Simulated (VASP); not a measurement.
## A slab model of 1T-ZrS2 bilayer, AB

How does 1T-ZrS2 bilayer, AB behave as a surface?

Method: PBEsol with D3(BJ); plane waves and PAW (S, Zr_sv), in VASP 6.6.1.

Report form: the programs' logs are mostly left out.

## (1) The structure

The cell holds 6 atoms: 4 S and 2 Zr. Cell: a = 3.680 Å, b = 3.680 Å, c = 27.302 Å, α = 90.0°, β = 90.0°, γ = 120.0°. Vacuum lies along c.

## (2) Relaxing the slab

The sheet's cell relaxes in its plane with the atoms, while the vacuum is kept.

Input file INCAR:

```
SYSTEM = ZrS2
PREC = Normal
ENCUT = 400
EDIFF = 1E-05
NELM = 120
ISMEAR = -1
SIGMA = 0.05
LREAL = .FALSE.
ALGO = Fast
GGA = PS
IVDW = 12
NBANDS = 30
LASPH = .TRUE.
LORBIT = 11
LWAVE = .FALSE.
LCHARG = .FALSE.
KPAR = 2
IBRION = 2
NSW = 40
ISIF = 3
EDIFFG = -0.02
POTIM = 0.4
IDIPOL = 3
LDIPOL = .TRUE.
DIPOL = 0.5 0.5 0.5
LATTICE_CONSTRAINTS = .TRUE. .TRUE. .FALSE.
```

Input file POSCAR:

```
ZrS2
1.0
    3.6800000000      0.0000000000      0.0000000000
   -1.8400000000      3.1869734859      0.0000000000
    0.0000000000      0.0000000000     27.3016082603
S Zr
4 2
Direct
    0.6666666667      0.3333333333      0.3296509097
    0.3333333333      0.6666666667      0.4450581817
    0.0000000000      0.0000000000      0.5549418183
    0.6666666667      0.3333333333      0.6703490903
    0.0000000000      0.0000000000      0.3873545457
    0.3333333333      0.6666666667      0.6126454543
```

Input file KPOINTS:

```
Automatic mesh
0
Gamma
12 12 1
0 0 0
```

The projector-augmented-wave data sets are S and Zr_sv (PBE family, release 64).

The run is started by

```
$ mpirun -np 2 vasp_std
```

Elapsed: 13 min, on 2 MPI ranks of AMD EPYC 7R43, shared host; peak memory 0.55 GiB; 25 min of CPU time.

The gap is read on the k-mesh alone, so it is an upper bound where the band edges lie off the mesh. The PAW data sets were made with PBE, which is usual practice but a small mismatch for other functionals. The run keeps the 12 symmetry operations of its start, so it cannot find a distortion of lower symmetry.

Step by step (22 of 29):

| step | energy less that of the first step (eV) | largest force (eV/Å) | pressure (GPa) | volume (Å³) |
| --- | --- | --- | --- | --- |
| 1 | 0.0000 | 1.5583 | -4.36 | 320.19 |
| 2 | -0.4407 | 0.0892 | 1.15 | 288.70 |
| 4 | -0.4808 | 0.4811 | -0.37 | 295.66 |
| 5 | -0.5122 | 0.3631 | -0.31 | 298.17 |
| 6 | -0.5464 | 0.1084 | -0.16 | 305.77 |
| 8 | -0.5469 | 0.0613 | -0.20 | 304.80 |
| 9 | -0.5478 | 0.0547 | -0.17 | 304.71 |
| 10 | -0.5499 | 0.1289 | -0.09 | 304.44 |
| 12 | -0.5517 | 0.2828 | 0.03 | 303.92 |
| 13 | -0.5523 | 0.2848 | 0.03 | 303.96 |
| 14 | -0.5533 | 0.2838 | 0.03 | 304.04 |
| 16 | -0.5589 | 0.2943 | -0.05 | 304.50 |
| 17 | -0.5655 | 0.3006 | -0.13 | 305.12 |
| 18 | -0.5745 | 0.3256 | -0.27 | 306.36 |
| 20 | -0.5766 | 0.3488 | -0.36 | 307.13 |
| 21 | -0.5832 | 0.2001 | -0.23 | 306.53 |
| 22 | -0.5859 | 0.1107 | -0.13 | 306.10 |
| 24 | -0.5869 | 0.0442 | -0.03 | 305.73 |
| 25 | -0.5868 | 0.0205 | 0.01 | 305.51 |
| 26 | -0.5869 | 0.0344 | -0.01 | 305.64 |
| 28 | -0.5870 | 0.0314 | -0.01 | 305.75 |
| 29 | -0.5871 | 0.0155 | -0.03 | 306.00 |

| cell as run | before | after | change |
| --- | --- | --- | --- |
| a (Å) | 3.680 | 3.598 | -2.2 % |
| b (Å) | 3.680 | 3.598 | -2.2 % |

The atoms that moved most (Å, along periodic axes as changes of fractional coordinates times the final cell, across vacuum about the mean position):

| atom | dx | dy | dz | length |
| --- | --- | --- | --- | --- |
| S1 | 0.000 | 0.000 | 0.332 | 0.332 |
| S4 | 0.000 | 0.000 | -0.332 | 0.332 |
| Zr6 | 0.000 | 0.000 | -0.220 | 0.220 |
| Zr5 | 0.000 | 0.000 | 0.220 | 0.220 |
| S2 | 0.000 | 0.000 | 0.103 | 0.103 |
| S3 | 0.000 | 0.000 | -0.103 | 0.103 |

Final coordinates:

```xyz
6
Lattice="3.5975 0.0000 0.0000 -1.7988 3.1155 0.0000 0.0000 0.0000 27.3016" Properties=species:S:1:pos:R:3
S     1.7988    1.0385    9.3323
S     0.0000    2.0770   12.2542
S     0.0000    0.0000   15.0474
S     1.7988    1.0385   17.9693
Zr    0.0000    0.0000   10.7951
Zr    0.0000    2.0770   16.5065
```

This step gave:

```yaml
electronic_cycles: 235
electrons: 48
free_energy_toten: -46.62 eV
fermi_energy: -1.136 eV
labelled_metallic_from_the_levels_on_this_mesh: no
dipole_moment: 0, 0, 0 e·Å
gap_on_the_k_mesh: 0.6918 eV
least_direct_gap_on_the_k_mesh: 1.566 eV
```

The run ended after 29 ionic steps, 0.587 eV below its first step, once forces and stress met EDIFFG = -0.02.

Only the dipole across the slab is computed (IDIPOL = 3); zeros along the plane are no results.

## (3) Vacuum level and density of states

A static run writes the electrostatic potential without exchange and correlation (LVHAR), which is flat in the vacuum and gives the level to count from. The dipole correction cancels the field that unlike faces would set up across the vacuum.

Input file INCAR:

```
SYSTEM = ZrS2
PREC = Normal
ENCUT = 340
EDIFF = 1E-06
NELM = 120
ISMEAR = -1
SIGMA = 0.05
LREAL = .FALSE.
ALGO = Fast
GGA = PS
IVDW = 12
NBANDS = 40
LASPH = .TRUE.
LORBIT = 11
LWAVE = .FALSE.
LCHARG = .TRUE.
IDIPOL = 3
LDIPOL = .TRUE.
DIPOL = 0.5 0.5 0.5
LVHAR = .TRUE.
LVACPOTAV = .TRUE.
LELF = .TRUE.
NEDOS = 1500
```

Input file POSCAR:

```
ZrS2
1.0
    3.5975066516      0.0000000000      0.0000000000
   -1.7987533258      3.1155321505      0.0000000000
    0.0000000000      0.0000000000     27.3016082603
S Zr
4 2
Direct
    0.6666666667      0.3333333333      0.3418231662
    0.3333333333      0.6666666667      0.4488468890
    0.0000000000      0.0000000000      0.5511531110
    0.6666666667      0.3333333333      0.6581768338
    0.0000000000      0.0000000000      0.3954017141
    0.3333333333      0.6666666667      0.6045982859
```

KPOINTS is that of step 2.

Input file KPOINTS_OPT:

```
Line mode
14
Line-mode
Reciprocal
  0.00000000   0.00000000   0.00000000 GAMMA
  0.50000000   0.00000000   0.00000000 M

  0.50000000   0.00000000   0.00000000 M
  0.33333333   0.33333333   0.00000000 K

  0.33333333   0.33333333   0.00000000 K
  0.00000000   0.00000000   0.00000000 GAMMA
```

The run is started by

```
$ mpirun -np 2 vasp_std
```

The job ended after 1.9 min (2 MPI ranks; peak memory 0.39 GiB).

Numbers from this step:

| Quantity | Value |
| --- | --- |
| electronic cycles | 24 |
| free energy (TOTEN) | -46.61 eV |
| Fermi energy | -1.134 eV |
| least gap on mesh and path | 0.6919 eV |
| least direct gap on mesh and path | 1.565 eV |
| vacuum levels | 4.804, 4.804 eV |
| ionisation potentials of the upper and lower face | 6.267, 6.267 eV |
| electron affinities of the upper and lower face | 5.575, 5.575 eV |

Electronic bands along the path, in eV, zero at the valence-band top; v1 is the highest filled band, c1 the lowest empty one:

| point | v4 | v3 | v2 | v1 | c1 | c2 | c3 | c4 |
| --- | --- | --- | --- | --- | --- | --- | --- | --- |
| Γ | -0.12 | -0.12 | 0.00 | 0.00 | 1.57 | 1.57 | 1.59 | 1.59 |
| 0.46 of the way | -0.98 | -0.84 | -0.67 | -0.45 | 1.25 | 1.50 | 2.69 | 2.78 |
| M | -1.42 | -1.21 | -1.10 | -0.90 | 0.69 | 1.09 | 3.49 | 3.50 |
| 0.46 of the way | -1.86 | -1.77 | -1.58 | -1.13 | 1.43 | 1.76 | 3.33 | 3.43 |
| K | -2.03 | -2.01 | -1.46 | -1.46 | 2.40 | 2.40 | 2.98 | 3.13 |
| 0.46 of the way | -1.92 | -1.70 | -0.81 | -0.61 | 1.90 | 2.02 | 2.18 | 2.49 |
| Γ | -0.12 | -0.12 | 0.00 | 0.00 | 1.57 | 1.57 | 1.59 | 1.59 |

Of the projections kept (S, Zr), the largest for each band there; the rest of the weight can lie on other orbitals:

| point | v4 | v3 | v2 | v1 | c1 | c2 | c3 | c4 |
| --- | --- | --- | --- | --- | --- | --- | --- | --- |
| Γ | S 0.98 | S 0.98 | S 0.98 | S 0.98 | Zr 0.98 | Zr 0.98 | Zr 0.98 | Zr 0.98 |
| M | S 0.91 | S 0.94 | S 0.94 | S 0.94 | Zr 0.80 | Zr 0.78 | Zr 1.00 | Zr 1.00 |
| K | S 0.74 | S 0.73 | S 0.83 | S 0.83 | Zr 0.96 | Zr 0.96 | Zr 0.81 | Zr 0.79 |
| Γ | S 0.98 | S 0.98 | S 0.98 | S 0.98 | Zr 0.98 | Zr 0.98 | Zr 0.98 | Zr 0.98 |

The density of states has structure finer than the step of the table below, so its rows give means over 1 eV, whole bins alone (the curve runs from -12.0 to 8.64 eV). Peaks (eV: height): total -11.4: 10.9, -3.4: 9.26, -2.5: 11.7, 3.7: 7.85; S s -11.4: 7.18; S p -3.4: 3.14, -2.5: 4.51, -2.1: 2.96, -1.1: 3.71; Zr s -3.9: 0.195, -3.5: 0.194, 7.9: 0.217, 8.4: 0.395; Zr p -11.4: 0.235, -3.3: 0.174, -1.1: 0.175, 8.3: 0.145.

Means over bins of 0.086 eV. Density of states against energy, zero at the valence-band top; means over each step; values in states/eV/cell:

| energy (eV) | total | S s | S p | Zr s | Zr p | Zr d |
| --- | --- | --- | --- | --- | --- | --- |
| -11 | 3.29 | 2.16 | 0.0121 | 0.00684 | 0.0764 | 0.0623 |
| -10 | 0 | 0 | 0 | 0 | 0 | 0 |
| -9 | 0 | 0 | 0 | 0 | 0 | 0 |
| -8 | 0 | 0 | 0 | 0 | 0 | 0 |
| -7 | 0 | 0 | 0 | 0 | 0 | 0 |
| -6 | 0 | 0 | 0 | 0 | 0 | 0 |
| -5 | 0.294 | 0.00198 | 0.0887 | 0.0178 | 4.9e-4 | 0.0268 |
| -4 | 4.15 | 0.0477 | 1.34 | 0.155 | 0.0378 | 0.452 |
| -3 | 7.42 | 0.0678 | 2.66 | 0.0817 | 0.101 | 1.20 |
| -2 | 5.97 | 0.0769 | 2.41 | 0.0421 | 0.0966 | 0.812 |
| -1 | 5.39 | 0.0354 | 2.62 | 0.0159 | 0.114 | 0.292 |
| 0 | 0.771 | 0.00292 | 0.421 | 5.1e-4 | 0.00961 | 0.0261 |
| 1 | 1.53 | 0.0108 | 0.183 | 0.0168 | 0.00290 | 0.726 |
| 2 | 3.63 | 0.0105 | 0.417 | 0.0191 | 0.00871 | 1.95 |
| 3 | 4.44 | 0.0109 | 0.488 | 0.0136 | 0.00642 | 2.74 |
| 4 | 2.88 | 0.0219 | 0.182 | 0.0343 | 0.00222 | 1.99 |
| 5 | 4.71 | 0.114 | 0.631 | 0.00381 | 0.0114 | 2.24 |
| 6 | 3.48 | 0.146 | 0.335 | 0.0253 | 0.0205 | 1.40 |
| 7 | 3.91 | 0.127 | 0.214 | 0.0995 | 0.0687 | 0.309 |
| 8 | 5.03 | 0.146 | 0.297 | 0.217 | 0.102 | 0.241 |

The planar average of the electrostatic potential oscillates, so the rows of the table below give means over windows of 1 Å about each position, cut where the curve ends. Its maxima inside the range that stand out by 2 % of the span (Å: eV): 10.0: -6.98, 11.6: -7.11, 13.7: 5.00, 15.7: -7.11, 17.3: -6.98. Its minima: 9.4: -10.5, 10.8: -14.4, 12.1: -10.5, 15.2: -10.5, 16.5: -14.4, 17.9: -10.5.

Zero at the Fermi level. Planar average of the electrostatic potential against height; means over each step:

| height (Å) | planar average of the electrostatic potential (eV) |
| --- | --- |
| 0 | 5.94 |
| 1 | 5.94 |
| 2 | 5.94 |
| 3 | 5.94 |
| 4 | 5.94 |
| 5 | 5.94 |
| 6 | 5.94 |
| 7 | 5.90 |
| 8 | 5.05 |
| 9 | -5.19 |
| 10 | -8.95 |
| 11 | -12.3 |
| 12 | -8.84 |
| 13 | 0.479 |
| 14 | 3.46 |
| 15 | -8.11 |
| 16 | -10.4 |
| 17 | -10.4 |
| 18 | -8.14 |
| 19 | 3.57 |
| 20 | 5.85 |
| 21 | 5.94 |
| 22 | 5.94 |
| 23 | 5.94 |
| 24 | 5.94 |
| 25 | 5.94 |
| 26 | 5.94 |
| 27 | 5.94 |

Density of states in the PAW spheres, an atom over height of the layer and energy from the Fermi level.

Ten even steps from '_' (0.00 states/eV) to '@' (0.97 states/eV), each cell a mean:
```
__..____..__
____________
..__....__..
--__----__--
**..****..**
%%::%%%%::%%
==::++++::==
##==++++==##
@@@@####@@@@
############
**++++++++**
++++++++++++
::--====--::
....::::....
____________
____________
____________
____________
____________
____________
____________
____________
```
Columns: height of the layer (Å) from 9.3 to 18 (not evenly spaced); rows upwards: energy from the Fermi level (eV) from -7.9 to 0.5.

Electrostatic potential energy in the ca plane at fractional y = 0.000, with atoms of S and Zr within 0.2 Å of it. With pseudopotentials it is smooth inside the atoms' cores, unlike the true potential.

Ten even steps from '0' (-65 eV) to '9' (5 eV), each cell a mean:
```
99999999999999999999973000379999984000699999
99999999999999999999986323689999998546899999
99999999999999999999998877899999999988888899
99999999999999999999999999998999999999877888
99999999999999999999889999998999999999877788
99999999999999999999999888999999999999888889
99999999999999999999988655789999999878888999
99999999999999999999985101489999996103799999
99999999999999999999972000279999983000699999
```
Columns run along c (16.0 Å, from fractional 0.08 to 0.66 of the cell; values clipped at the 3rd and 97th percentile), rows up along a (3.6 Å). Atoms in or near the plane, at fractional coordinates: S at (0.55, 0.00), Zr at (0.40, 0.00).

ELF in the ca plane at fractional y = 0.000, with atoms of S and Zr within 0.2 Å of it. It is the smooth field of the valence electrons, not physical close to the nuclei.

Values, 5 rows by 16 columns, each cell a mean:
```
0.00 0.00 0.00 0.00 0.07 0.01 0.08 0.16 0.64 0.56 0.15 0.18 0.82 0.73 0.45 0.14
0.00 0.00 0.00 0.00 0.00 0.13 0.43 0.65 0.27 0.31 0.65 0.20 0.46 0.56 0.16 0.42
0.00 0.00 0.00 0.00 0.01 0.11 0.59 0.78 0.39 0.47 0.78 0.31 0.12 0.18 0.15 0.51
0.00 0.00 0.00 0.00 0.00 0.04 0.31 0.50 0.32 0.32 0.50 0.16 0.64 0.72 0.23 0.34
0.00 0.00 0.00 0.00 0.02 0.00 0.04 0.10 0.71 0.63 0.08 0.21 0.83 0.62 0.51 0.10
```
Columns run along c (16.0 Å, from fractional 0.08 to 0.66 of the cell), rows up along a (3.6 Å). Atoms in or near the plane, at fractional coordinates: S at (0.55, 0.00), Zr at (0.40, 0.00).

Valence density in the ca plane at fractional y = 0.000, with atoms of S and Zr within 0.2 Å of it. It is the smooth field of the valence electrons, not physical close to the nuclei.

Ten steps, logarithmic in the rise over the least value, from '0' (0.0 e/Å³) to '9' (5.5 e/Å³), each cell a mean:
```
00000000000000000011237999742111246656542211
00000000000000000012235777532211135666532222
00000000000000000123333444333321123444433333
00000000000000000123443323344431111223334444
00000000000000000134443323344432111122344444
00000000000000000123443333344321112333333344
00000000000000000112334565433221124555433223
00000000000000000011236898632111245666542221
00000000000000000001237999742111246526643211
```
Columns run along c (16.0 Å, from fractional 0.08 to 0.66 of the cell), rows up along a (3.6 Å). Atoms in or near the plane, at fractional coordinates: S at (0.55, 0.00), Zr at (0.40, 0.00).

The density of states holds every band computed, so its fall toward the upper end of the range is no gap.

The map of layer states is cut here 0.5 eV above the Fermi level, so it leaves out the states above that.

The vacuum level lies 6.27 eV above the highest filled level at the upper face; both faces agree, as the slab has next to no dipole.

The program found no field-free point at its default tolerance, but its printed level agrees with the flat part of the planar average.

## (4) The slab in a field, field -0.1

A field across the slab, with the atoms held, gives the electronic response: the dipole changes linearly with the field, and the energy has a linear term from the slab's own dipole and a quadratic one from its polarisability.

Input file INCAR:

```
SYSTEM = ZrS2
PREC = Normal
ENCUT = 340
EDIFF = 1E-06
NELM = 120
ISMEAR = -1
SIGMA = 0.05
LREAL = .FALSE.
ALGO = Fast
GGA = PS
IVDW = 12
NBANDS = 30
LASPH = .TRUE.
LORBIT = 11
LWAVE = .FALSE.
LCHARG = .FALSE.
KPAR = 2
IDIPOL = 3
LDIPOL = .TRUE.
DIPOL = 0.5 0.5 0.5
EFIELD = -0.1
LVHAR = .TRUE.
```

POSCAR is that of step 3.

KPOINTS is that of step 3.

The run is started by

```
$ mpirun -np 2 vasp_std
```

Run time: 61 s. Hardware: 2 MPI ranks; peak memory 0.4 GiB; 2 min of CPU time.

This step gave:

| Item | Value |
| --- | --- |
| electronic cycles | 28 |
| Fermi energy | -1.131 eV |
| dipole moment | 0, 0, -0.05983 e·Å |
| gap on the k-mesh | 0.6738 eV |
| least direct gap on the k-mesh | 1.519 eV |

The planar average of the electrostatic potential oscillates, so the rows of the table below give means over windows of 1 Å about each position, cut where the curve ends. Its maxima inside the range that stand out by 2 % of the span (Å: eV): 7.2: 5.73, 10.0: -7.03, 11.6: -7.15, 13.7: 5.00, 15.7: -7.08, 17.3: -6.93, 26.9: 6.78. Its minima: 0.4: 5.10, 9.4: -10.5, 10.8: -14.5, 12.1: -10.5, 15.2: -10.4, 16.5: -14.4, 17.9: -10.4.

Zero at the Fermi level. Planar average of the electrostatic potential against height; means over each step:

| height (Å) | planar average of the electrostatic potential (eV) |
| --- | --- |
| 0 | 5.36 |
| 1 | 5.15 |
| 2 | 5.25 |
| 3 | 5.35 |
| 4 | 5.45 |
| 5 | 5.55 |
| 6 | 5.65 |
| 7 | 5.72 |
| 8 | 4.95 |
| 9 | -5.25 |
| 10 | -9.00 |
| 11 | -12.4 |
| 12 | -8.88 |
| 13 | 0.453 |
| 14 | 3.47 |
| 15 | -8.08 |
| 16 | -10.3 |
| 17 | -10.4 |
| 18 | -8.09 |
| 19 | 3.64 |
| 20 | 6.00 |
| 21 | 6.18 |
| 22 | 6.29 |
| 23 | 6.39 |
| 24 | 6.49 |
| 25 | 6.59 |
| 26 | 6.69 |
| 27 | 6.68 |

VASP counts the dipole in electrons times Å, so a positive number points the physical dipole along −c. A positive EFIELD is likewise a physical field along −c.

Energy at zero smearing: -46.61040 eV.

## (5) The slab in a field, field 0.1

Edit INCAR of step 4 so:

```diff
@@ -20,3 +20,3 @@
 DIPOL = 0.5 0.5 0.5
-EFIELD = -0.1
+EFIELD = 0.1
 LVHAR = .TRUE.
```

POSCAR is that of step 4.

KPOINTS is that of step 4.

The run is started by

```
$ mpirun -np 2 vasp_std
```

Run time: 67 s. Hardware: 2 MPI ranks; peak memory 0.41 GiB; 2.2 min of CPU time.

This step gave:

```
electronic cycles : 31
dipole moment     : 0, 0, 0.05984 e·Å
gap on the k-mesh : 0.6739 eV
```

The planar average of the electrostatic potential oscillates, so the rows of the table below give means over windows of 1 Å about each position, cut where the curve ends. Its maxima inside the range that stand out by 2 % of the span (Å: eV): 0.4: 6.78, 10.0: -6.93, 11.6: -7.08, 13.7: 5.00, 15.7: -7.15, 17.3: -7.03, 20.3: 5.73. Its minima: 9.4: -10.4, 10.8: -14.4, 12.1: -10.4, 15.2: -10.5, 16.5: -14.5, 17.9: -10.5, 26.9: 5.10.

Zero at the Fermi level. The planar average of the electrostatic potential by height; means over each step:

| height (Å) | planar average of the electrostatic potential (eV) |
| --- | --- |
| 0 | 6.51 |
| 1 | 6.72 |
| 2 | 6.62 |
| 3 | 6.52 |
| 4 | 6.42 |
| 5 | 6.32 |
| 6 | 6.22 |
| 7 | 6.08 |
| 8 | 5.15 |
| 9 | -5.14 |
| 10 | -8.90 |
| 11 | -12.3 |
| 12 | -8.81 |
| 13 | 0.498 |
| 14 | 3.45 |
| 15 | -8.15 |
| 16 | -10.4 |
| 17 | -10.5 |
| 18 | -8.19 |
| 19 | 3.49 |
| 20 | 5.69 |
| 21 | 5.68 |
| 22 | 5.58 |
| 23 | 5.48 |
| 24 | 5.38 |
| 25 | 5.28 |
| 26 | 5.18 |
| 27 | 5.19 |

Energy at zero smearing: -46.61040 eV.

## (6) Derived quantities

This step: slab, PBEsol + D3(BJ); plane waves and PAW (VASP 6.6.1).

Derived from the runs above.

This step gave:

| Item | Value |
| --- | --- |
| polarisability per area of the slab or monolayer | 0.7687 Å |
| ionisation potential at the upper face | 6.267 eV |

VASP counts both for electrons: a positive EFIELD is a field along -c, and a positive dipole, in electrons times A, points along -c. Field, by row:

| EFIELD (eV/Å) | dipole along z (e Å) | energy change (eV) |
| --- | --- | --- |
| -0.1 | -0.05983 | -0.002988 |
| 0 | 0 | 0 |
| 0.1 | 0.05984 | -0.002989 |

The polarisability is the slope of the dipole against the field, as a volume for each unit of area.

## (7) Results

```yaml
ionisation_potential_of_the_slab: 6.27 eV
polarisability_per_area_of_the_slab_or_monolayer: 0.769 Å
```

In words: The ionisation potential is 6.27 eV at both faces. The atom that ends on top (S) moved inwards by 0.33 Å, counted from the mean of all atoms. Semilocal band edges put the ionisation potential too low and the gap too small. The slab has a gap, so the level below the vacuum is counted from the highest filled level.

[Lines on the potential files, build, host, timing and source positions are cut from VASP's logs without a mark.]

[Logs are printed without paths, hosts, clocks, repeated set-up lines and the standing remarks that a program may print on its own settings, such as how far it seeks lower states.]

[Hosts, paths, dates, database ids (printed as entryN), source tags and the programs' standing remarks are cut or masked in the printed files.]

[In band tables of VASP the shares of atoms and orbitals are scaled to a sum of 1 inside the atoms' spheres.]

[Runs that stopped without an error message from VASP are left out.]
